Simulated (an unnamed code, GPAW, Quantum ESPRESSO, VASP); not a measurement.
**One structure in several programs: SnO2 (Pnnm, 6 atoms in the cell)**

Self-consistent single point, at a second geometry (lattice scaled by 0.98). First geometry:

```xyz
6
Lattice="4.7914 0.0000 0.0000 0.0000 4.8700 0.0000 0.0000 0.0000 3.2432" Properties=species:S:1:pos:R:3 pbc="T T T"
Sn     2.3957     2.4350     1.6216
Sn     0.0000     0.0000     0.0000
O      1.3984     1.5635     0.0000
O      3.3930     3.3065     0.0000
O      3.7940     0.8715     1.6216
O      0.9973     3.9985     1.6216
```

Shared settings, as the unnamed code writes them: kpoints.mp_grid.grid = 5 5 7; scf.occupations.method = fixed. Potentials and cutoffs stand in the table.

```tsv
code	model	ΔF from the first geometry (meV/atom)	pressure (GPa)	largest force (eV/Å)	gap on the mesh (eV)	cutoff
GPAW	PBEsol, GPAW PAW datasets PBEsol (made by gpaw-setup)	-11.0	–	0.123	1.331	950 eV
Quantum ESPRESSO	PBEsol, GBRV 1.5 ultrasoft (PBESOL) pseudopotentials	-3.1	5.53	0.145	1.315	40 Ry
unnamed code	PBEsol, default PAW files made with PBE	-5.3	4.18	0.142	1.308	default
VASP	PBEsol, VASP's PBE PAW potentials (set 64)	-2.5	0.15	0.171	1.306	400 eV
```

For the unnamed code (by 0.8 GPa) and VASP (by 5.4 GPa) the energy change implies a higher mean pressure, against the two pressures, than for the other programs: a sign of finite-basis (Pulay) stress.

A dash marks a value that a program does not give, or that is left out as unsure.

Gaps are read on the mesh.

The spread over the programs that give each value: ΔF from the first geometry within 8.5 meV/atom; pressure within 5.38 GPa; largest force within 0.048 eV/Å; gap on the mesh within 0.025 eV.

The unnamed code's pressure is given at a fixed set of plane waves, as the other plane-wave codes print theirs; with its correction for the finite basis it is 5.09 GPa (the shift of 0.90 GPa shows how far the cutoff is from converged). The pressure of GPAW is left out: its cutoff lies under the one at which its stress was checked.

VASP's run is marked for a possible Pulay error in its stress at this cutoff; no cutoff test was made.

VASP ran the fixed occupations as a Gaussian smearing of 0.01 eV.

The starting cell comes from a database of computed structures (which also holds hypothetical and non-ambient phases and stackings), without a prior relaxation at this level. Its lattice was rescaled by a random factor within 2.5 % of one. For this run, on top of that: lattice scaled by 0.98.

Left out of this page: ABINIT, CP2K, FLEUR and SIESTA (not drawn, or without a comparable value).

Keys are those of the unnamed code.
